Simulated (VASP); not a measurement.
# YMg36 in VASP: single point with PBE

Aim: the single point of YMg36 with PBE.

Everything below comes from runs of VASP 6.6.1. Logs are shortened: lines on timing, memory, paths and dates and some standing lists are left out, and cuts for length are marked.

### 1 The cell of the first run

The cell holds a slab with vacuum, 37 atoms: a = 9.630 Å, b = 9.630 Å, c = 28.710 Å, α = 90.00°, β = 90.00°, γ = 60.00°.

### 2 Single point, PBE

Contents of INCAR:

```
SYSTEM = YMg36
PREC = Accurate ; ENCUT = 520
EDIFF = 1E-6 ; ISMEAR = -1
SIGMA = 0.1 ; LREAL = Auto
LASPH = .True. ; NELM = 60
ALGO = Normal ; ISIF = 2
LWAVE = .False. ; LCHARG = .False.
LDIPOL = .True. ; IDIPOL = 3
DIPOL = 0.5 0.5 0.455 ; GGA = PE
NBANDS = 66
```

Contents of KPOINTS:

```
regular mesh
0
Gamma
  4 4 1
  0 0 0
```

Contents of POSCAR:

```
YMg36
1.0
    9.6299999999      0.0000000000      0.0000000000
    4.8150000000      8.3398246384      0.0000000000
    0.0000000000      0.0000000000     28.7098244085
Mg Y
36 1
Direct
    0.2222222222      0.2222222222      0.3134815411
    0.0000000000      0.0000000000      0.4042699751
    0.2240560913      0.2240560913      0.4930214051
   -0.0047489997     -0.0047489997      0.5793767568
    0.2222222222      0.5555555556      0.3134815411
    0.0000000000      0.3333333333      0.4042699751
    0.2231536079      0.5550898627      0.4976507585
   -0.0047489997      0.3428313327      0.5793767568
    0.2222222222      0.8888888889      0.3134815411
    0.0000000000      0.6666666667      0.4042699751
    0.2240560913      0.8852211507      0.4930214051
   -0.0017913063      0.6675623198      0.5877853181
    0.5555555556      0.2222222222      0.3134815411
    0.3333333333      0.0000000000      0.4042699751
    0.5550898627      0.2231536079      0.4976507585
    0.3428313327     -0.0047489997      0.5793767568
    0.5555555556      0.5555555556      0.3134815411
    0.3333333333      0.3333333333      0.4042699751
    0.5550898627      0.5550898627      0.4976507585
    0.3296707943      0.3296707943      0.5921888781
    0.5555555556      0.8888888889      0.3134815411
    0.3333333333      0.6666666667      0.4042699751
    0.5589553465      0.8871889934      0.4933533273
    0.3296707943      0.6739917448      0.5921888781
    0.8888888889      0.2222222222      0.3134815411
    0.6666666667      0.0000000000      0.4042699751
    0.8852211507      0.2240560913      0.4930214051
    0.6675623198     -0.0017913063      0.5877853181
    0.8888888889      0.5555555556      0.3134815411
    0.6666666667      0.3333333333      0.4042699751
    0.8871889934      0.5589553465      0.4933533273
    0.6739917448      0.3296707943      0.5921888781
    0.8888888889      0.8888888889      0.3134815411
    0.6666666667      0.6666666667      0.4042699751
    0.8871889934      0.8871889934      0.4933533273
    0.6675623198      0.6675623198      0.5877853181
    0.1111111111      0.1111111111      0.6635414591
```

Potentials or basis: VASP PAW PBE potentials, release 64 (Mg, Y_sv).

The run is started by

```sh
> cat potpaw_PBE.64/Mg/POTCAR potpaw_PBE.64/Y_sv/POTCAR > POTCAR
> mpirun -np 1 vasp_std > vasp.out
```

OUTCAR:

```text
SYSTEM = YMg36
   PREC = Accurate
   ENCUT = 520
   EDIFF = 1E-6
   ISMEAR = -1
   LREAL = Auto
   LASPH = .True.
   NELM = 60
   ISIF = 2
   GGA = PE

 ion  position               nearest neighbor table
   1  0.222  0.222  0.313-   6 3.20  18 3.20  14 3.20  25 3.21   9 3.21  21 3.21  29 3.21  13 3.21
                             5 3.21
   2  0.000  0.000  0.404-  11 3.16  27 3.16  35 3.18   9 3.20  33 3.20  25 3.20  26 3.21  14 3.21
                            22 3.21  30 3.21  10 3.21   6 3.21
   3  0.224  0.224  0.493-   8 3.13  16 3.13  18 3.13   6 3.16  14 3.16  15 3.19   7 3.19  31 3.23
                            23 3.23  27 3.26  11 3.26  20 3.35
   4  0.995  0.995  0.579-  35 3.06  37 3.09  11 3.13  27 3.13  28 3.15  12 3.15  24 3.18  32 3.18
                            16 3.35   8 3.35
   5  0.222  0.556  0.313-  10 3.20  22 3.20  18 3.20  29 3.21  33 3.21   9 3.21  17 3.21  13 3.21
                             1 3.21
   6  0.000  0.333  0.404-   3 3.16  27 3.16  31 3.18   1 3.20  25 3.20  29 3.20  30 3.21  18 3.21
                            14 3.21   2 3.21  34 3.21  10 3.21
   7  0.223  0.555  0.498-  11 3.19   3 3.19  12 3.20  19 3.20  15 3.20  31 3.22  35 3.22  22 3.26
                            18 3.26  10 3.26  20 3.30  24 3.30
   8  0.995  0.343  0.579-  31 3.06  37 3.09   3 3.13  27 3.13  36 3.15  12 3.15  32 3.18  20 3.18
                            16 3.35   4 3.35
   9  0.222  0.889  0.313-   2 3.20  14 3.20  22 3.20  33 3.21  25 3.21   5 3.21   1 3.21  17 3.21
[... 40 lines left out ...]
                            25 3.21
  30  0.667  0.333  0.404-  27 3.13  25 3.20  13 3.20  17 3.20   6 3.21   2 3.21  26 3.21  18 3.21
                            22 3.21  34 3.21  15 3.26  19 3.26
  31  0.887  0.559  0.493-   8 3.06  34 3.15  10 3.15  23 3.16  35 3.16   6 3.18   7 3.22  19 3.22
                             3 3.23  27 3.23  36 3.27  12 3.27
  32  0.674  0.330  0.592-   8 3.18   4 3.18  36 3.23  28 3.23  19 3.30  15 3.30  20 3.32  24 3.32
                            27 3.35
  33  0.889  0.889  0.313-  26 3.20   2 3.20  10 3.20  21 3.21   9 3.21   5 3.21  13 3.21  29 3.21
                            25 3.21
  34  0.667  0.667  0.404-  31 3.15  23 3.15  29 3.20  17 3.20  21 3.20  10 3.21  26 3.21   6 3.21
                            14 3.21  22 3.21  30 3.21  19 3.26
  35  0.887  0.887  0.493-   4 3.06  26 3.15  10 3.15  23 3.16  31 3.16   2 3.18   7 3.22  15 3.22
                            11 3.23  27 3.23  28 3.27  12 3.27
  36  0.668  0.668  0.588-   8 3.15  16 3.15  12 3.18  28 3.18  19 3.20  24 3.23  32 3.23  31 3.27
                            23 3.27
  37  0.111  0.111  0.664-  16 3.09   4 3.09   8 3.09

  LATTYP: Found a hexagonal cell.
 ALAT       =     9.6300000000
 C/A-ratio  =     2.9812901774

  Lattice vectors:

 A1 = (  -4.8150000000,  -8.3398246384,   0.0000000000)
 A2 = (   9.6299999999,   0.0000000000,   0.0000000000)
 A3 = (   0.0000000000,   0.0000000000,  28.7098244085)

Analysis of symmetry for initial positions (statically):
[... 196 lines left out ...]
     AMIX_MAG =   1.60;   BMIX_MAG =  1.00
  volume/ion in A,a.u.               =      62.32       420.54
  Fermi-wavevector in a.u.,A,eV,Ry     =   0.540542  1.021477  3.975430  0.292186
  Thomas-Fermi vector in A             =   1.567721
   LORBIT       =      0    0 simple, 1 ext, 2 COOP (PROOUT), +10 PAW based schemes
   GGA     = PE    functional components
   LHFCALC =     F    Hartree Fock is set to
   AEXX    =    0.0000 exact exchange contribution
   IVDW    =     0    specifies the selected vdW correction
   LEPSILON=     F    determine dielectric tensor
   LRPA    =     F    only Hartree local field effects (RPA)
 non-spin polarized calculation
  energy-cutoff  :      520.00
  volume of cell :     2305.76
 maximum number of plane-waves:     62130
 NGX is ok and might be reduce to    72
   NGX = 35   NGY = 35   NGZ =107

 dipolmoment           0.000000      0.000000      0.540461 electrons x Angstroem

 number of electron      83.0000000 magnetization

 dipolmoment           0.000000      0.000000     -0.384435 electrons x Angstroem

 Free energy of the ion-electron system (eV)
  ---------------------------------------------------
  ext. energy  EPLUGINS =         0.00000000
  ---------------------------------------------------
  free energy    TOTEN  =       -53.35459959 eV

  energy without entropy =      -52.68056197  energy(sigma->0) =      -53.01758078

 E-fermi :  -1.0665     XC(G=0):  -3.8837

 val. band max:       -1.0681383916   @ k =   0.2500  -0.0000   0.0000
 cond. band min:      -1.0599979802   @ k =   0.5000  -0.0000   0.0000
 fundamental gap:      0.0081404114
 Fermi energy:        -1.0664723518

 k-point     1 :       0.0000    0.0000    0.0000
  band No.  band energies     occupation
      1     -45.4290      2.00000
      2     -25.3978      2.00000
      3     -25.3978      2.00000
      4     -25.3449      2.00000
      5      -7.6267      2.00000
      6      -6.8472      2.00000
[... 213 lines left out ...]
     52      -0.1357      0.00018
     53      -0.1292      0.00017
 [bands above 53 left out]

------------------------ aborting loop because EDIFF is reached ----------------------------------------

 vacuum level on the upper side and lower side of the slab       (xc-potential included)        -0.471         0.374

  FORCE on cell =-STRESS in cart. coord.  units (eV):
  Direction    XX          YY          ZZ          XY          YZ          ZX
  --------------------------------------------------------------------------------------
  -------------------------------------------------------------------------------------
  Total      -10.5758885    -10.5758885      0.1049301     -0.0000000      0.0000000      0.0000000
  in kB       -7.3487539     -7.3487539      0.0729116     -0.0000000      0.0000000      0.0000000
  external PRESSURE =      -4.8748654 kB  Pullay stress =       0.0000000 kB

 VOLUME and BASIS-vectors are now :
 -----------------------------------------------------------------------------
  energy-cutoff  :      520.00
  volume of cell :     2305.76
      direct lattice vectors                 reciprocal lattice vectors
     9.630000000  0.000000000  0.000000000     0.103842160 -0.059953299  0.000000000
     4.815000000  8.339824638  0.000000000     0.000000000  0.119906598  0.000000000
     0.000000000  0.000000000 28.709824409     0.000000000  0.000000000  0.034831282

 POSITION                                       TOTAL-FORCE (eV/Angst)
 -----------------------------------------------------------------------------------
      3.21000      1.85329      9.00000         0.002759      0.001593     -0.026620
      0.00000      0.00000     11.60652        -0.012700     -0.007332     -0.004555
      3.23649      1.86859     14.15456         0.002072      0.001196      0.005304
     14.37640      8.30022     16.63380        -0.002185     -0.001262     -0.010686
      4.81500      4.63324      9.00000         0.008743     -0.005048     -0.009885
      1.60500      2.77994     11.60652         0.000000      0.014665     -0.004555
[... 29 lines left out ...]
      9.64294      5.56735     16.87521         0.002267      0.001309     -0.008777
      1.60500      0.92665     19.05016         0.000000      0.000000      0.010618
 -----------------------------------------------------------------------------------
    total drift:                               -0.000000     -0.000000     -0.006310

  FREE ENERGIE OF THE ION-ELECTRON SYSTEM (eV)
  ---------------------------------------------------
  free  energy   TOTEN  =       -53.3545995917 eV

  energy  without entropy=      -52.6805619675  energy(sigma->0) =      -53.01758078

 vacuum level on the upper side and lower side of the slab         1.764         2.632
```

stdout:

```text
POSCAR found type information on POSCAR MgY
 POSCAR found :  2 types and      37 ions
 scaLAPACK will be used
 LDA part: xc-table for (Slater+PW92), standard interpolation
 POSCAR, INCAR and KPOINTS ok, starting setup
 FFT: planning ... GRIDC
 FFT: planning ... GRID_SOFT
 FFT: planning ... GRID
 WAVECAR not read
 entering main loop
```

Wall time 32 min (1 thread of Intel Xeon Platinum 8488C (Sapphire Rapids), shared host); peak memory 1.9 GiB.

Results:

```
Free energy            : -53.3546 eV
Largest force          : 0.083 eV/Å
Band gap on the k mesh : zero (an odd number of electrons rules out a gap without spin polarisation)
```

Forces on the atoms (eV/Å):
```
Mg   0.003  0.002 -0.027
Mg  -0.013 -0.007 -0.005
Mg   0.002  0.001  0.005
Mg  -0.002 -0.001 -0.011
Mg   0.009 -0.005 -0.010
Mg   0.000  0.015 -0.005
Mg   0.000  0.000  0.002
Mg   0.000  0.003 -0.011
Mg   0.000 -0.003 -0.027
Mg   0.030 -0.018  0.015
Mg   0.000 -0.002  0.005
Mg  -0.002  0.001 -0.009
Mg   0.000  0.010 -0.010
Mg   0.013 -0.007 -0.005
Mg   0.000  0.000  0.002
Mg   0.002 -0.001 -0.011
Mg  -0.009 -0.005 -0.010
Mg   0.056  0.032  0.052
Mg   0.000  0.000  0.002
Mg   0.002  0.001 -0.009
Mg   0.012 -0.007 -0.014
Mg   0.000 -0.065  0.052
Mg   0.001  0.000  0.005
Mg   0.000 -0.002 -0.009
Mg  -0.003  0.002 -0.027
Mg   0.000  0.035  0.015
Mg  -0.002  0.001  0.005
Mg   0.000 -0.003 -0.009
Mg   0.000  0.014 -0.014
Mg  -0.056  0.032  0.052
Mg   0.000  0.001  0.005
Mg  -0.002  0.001 -0.009
Mg  -0.012 -0.007 -0.014
Mg  -0.030 -0.018  0.015
Mg  -0.001  0.000  0.005
Mg   0.002  0.001 -0.009
Y    0.000  0.000  0.011
```
